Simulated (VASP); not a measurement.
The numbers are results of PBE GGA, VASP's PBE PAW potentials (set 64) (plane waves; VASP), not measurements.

A VASP calculation is set up with these files.

### KPOINTS
```
Automatic mesh
0
Gamma
6 6 6
0 0 0
```

**POSCAR**
```
CoPdO2
1.0
  1.4316900000   0.8265870000   5.9577700000
 -1.4316900000   0.8265870000   5.9577700000
  0.0000000000  -1.6531730000   5.9577700000
Co Pd O
1 1 2
Cart
 -0.0267683079   0.0513786402   8.8079135481
 -0.0403750897  -0.1108394726   0.2370596683
  0.0740040561  -0.0028161253  15.7649207325
 -0.0068606585   0.0622784577   2.0000710512
```

### INCAR
```
LCHARG=.False.
SIGMA=0.136
LORBIT=11
ISMEAR=-1
SYSTEM=CoPdO2
EDIFF=1E-6   # SCF stop (eV)
PREC=Accurate
GGA=PE   # PBE
LASPH=.True.   # aspherical one-centre terms
LMAXMIX=4
ISIF=2
ISPIN=2
LREAL=.False.   # projection in real space or not
NELM=100   # most electronic steps
ENCUT=400
LWAVE=.False.
ALGO=Normal
```

POTCAR, in this order: Co Pd O (PBE.64 set). Program: vasp_std. The INCAR's line for the spin-polarised start is left out here.

What VASP printed:

File OUTCAR:
```
 ion  position               nearest neighbor table
   1  0.494  0.513  0.472-   4 1.85   4 1.85   4 1.88   3 1.88   3 1.89   3 2.03   2 3.05   2 3.06
                             2 3.18
   2  0.977  0.005  0.058-   4 1.77   3 2.35   1 3.05   1 3.06   1 3.18
   3  0.907  0.856  0.883-   1 1.88   1 1.89   1 2.03   2 2.35
   4  0.122  0.127  0.087-   2 1.77   1 1.85   1 1.85   1 1.88
  LATTYP: Found a trigonal (rhomboedric) cell.
 ALAT       =     6.1828800488
 COS(alpha) =     0.8927625715
 Subroutine PRICEL returns:
 Original cell was already a primitive cell.
 Subroutine GETGRP returns: Found  1 space group operations
The static configuration has the point symmetry C_1 .
The dynamic configuration has the point symmetry C_1 .
The overall configuration has the point symmetry C_1 .
 Subroutine INISYM returns: Found  1 space group operations
 Subroutine IBZKPT returns following result:
 Found    112 irreducible k-points:

 Following reciprocal coordinates:
            Coordinates               Weight
  0.000000  0.000000  0.000000      1.000000
  0.166667  0.000000 -0.000000      2.000000
  0.000000  0.166667 -0.000000      2.000000
 -0.000000 -0.000000  0.166667      2.000000
...
```

**OSZICAR**
```
       N       E                     dE             d eps       ncg     rms          rms(c)
DAV:   1     0.226474429644E+03    0.22647E+03   -0.13339E+04  9408   0.135E+03
DAV:   2    -0.104169663023E+02   -0.23689E+03   -0.21533E+03 10168   0.341E+02
DAV:   3    -0.298611590652E+02   -0.19444E+02   -0.18914E+02 10927   0.114E+02
DAV:   4    -0.302215923291E+02   -0.36043E+00   -0.35977E+00 10723   0.161E+01
DAV:   5    -0.302306641818E+02   -0.90719E-02   -0.90712E-02 11584   0.256E+00    0.346E+01
DAV:   6    -0.522180461978E+02   -0.21987E+02   -0.23394E+02 11973   0.193E+02    0.757E+01
DAV:   7    -0.291527151948E+02    0.23065E+02   -0.29812E+01 12545   0.992E+01    0.279E+01
DAV:   8    -0.256433384325E+02    0.35094E+01   -0.23623E+01 14338   0.106E+02    0.139E+01
DAV:   9    -0.250877736185E+02    0.55556E+00   -0.79126E+00 13382   0.318E+01    0.116E+01
DAV:  10    -0.247366453993E+02    0.35113E+00   -0.92931E-01 13314   0.140E+01    0.610E+00
DAV:  11    -0.246093447712E+02    0.12730E+00   -0.60134E-01 14296   0.142E+01    0.200E+00
DAV:  12    -0.246285526033E+02   -0.19208E-01   -0.11002E-01 10864   0.316E+00    0.131E+00
DAV:  13    -0.246292486723E+02   -0.69607E-03   -0.77190E-03 12901   0.107E+00    0.689E-01
DAV:  14    -0.246304896708E+02   -0.12410E-02   -0.52685E-03 13336   0.126E+00    0.316E-01
DAV:  15    -0.246303840338E+02    0.10564E-03   -0.87888E-04 12439   0.392E-01    0.240E-01
DAV:  16    -0.246304623979E+02   -0.78364E-04   -0.43367E-04 14000   0.370E-01    0.963E-02
DAV:  17    -0.246304857096E+02   -0.23312E-04   -0.66745E-05 11970   0.942E-02    0.559E-02
DAV:  18    -0.246304685954E+02    0.17114E-04   -0.19762E-05 14622   0.853E-02    0.260E-02
DAV:  19    -0.246304666874E+02    0.19081E-05   -0.90061E-06 13330   0.337E-02    0.119E-02
DAV:  20    -0.246304662017E+02    0.48565E-06   -0.43969E-07  4724   0.141E-02
   1 F= -.24630466E+02 E0= -.24598887E+02  d E =-.631580E-01  mag=     0.0000
```

File OUTCAR:
```
------------------------ aborting loop because EDIFF is reached ----------------------------------------
  FORCE on cell =-STRESS in cart. coord.  units (eV):
  Direction    XX          YY          ZZ          XY          YZ          ZX
  --------------------------------------------------------------------------------------
  Total       -0.1354131      0.4574158      6.4884720      0.1305857      1.2015784     -0.5654648
  in kB       -5.1286009     17.3240494    245.7427133      4.9457700     45.5082684    -21.4162691
  external PRESSURE =      85.9793873 kB  Pullay stress =       0.0000000 kB
  volume of cell :       42.30
      direct lattice vectors                 reciprocal lattice vectors
     1.431690000  0.826587000  5.957770000     0.349237614  0.201632416  0.055949334
    -1.431690000  0.826587000  5.957770000    -0.349237614  0.201632416  0.055949334
     0.000000000 -1.653173000  5.957770000     0.000000000 -0.403264832  0.055949368
 POSITION                                       TOTAL-FORCE (eV/Angst)
 -----------------------------------------------------------------------------------
     -0.02677      0.05138      8.80791         1.367235     -0.149023      2.439983
      1.39131      0.71575      6.19483         0.280505      0.258656     -6.406512
      0.07400     -0.00282     15.76492        -1.234360      0.213224      0.802851
     -0.00686      0.06228      2.00007        -0.413381     -0.322857      3.163679
 -----------------------------------------------------------------------------------
    total drift:                                0.000069     -0.000167     -0.000855
  FREE ENERGIE OF THE ION-ELECTRON SYSTEM (eV)
  ---------------------------------------------------
  free  energy   TOTEN  =       -24.6304662017 eV

  energy  without entropy=      -24.5673082081  energy(sigma->0) =      -24.59888720

 total charge

# of ion       s       p       d       tot
------------------------------------------
    1        0.441   0.682   7.349   8.472
    2        0.515   0.486   8.545   9.546
    3        1.593   3.396   0.000   4.988
    4        1.590   3.530   0.000   5.120
--------------------------------------------------
tot          4.139   8.094  15.894  28.127

 magnetization (x)

# of ion       s       p       d       tot
------------------------------------------
    1        0.000   0.000  -0.000  -0.000
    2        0.000  -0.000   0.000   0.000
    3       -0.000   0.000   0.000   0.000
    4       -0.000   0.000   0.000   0.000
--------------------------------------------------
tot          0.000   0.000  -0.000   0.000
```
(Selected blocks of OUTCAR.)

At this cut-off the stress carries a Pulay error, which pulls relaxed volumes low. The run has a spin-polarised start. Other spin orders were not tried in this run.

The structure comes from a computed database's CoPdO2 entry; how it stands against other phases isn't given here. The cell was not relaxed at this level, atoms are displaced from their ideal sites. The k-mesh is coarse (spacing up to 0.43 per Å, 2π included), so the numbers may not be converged in it.
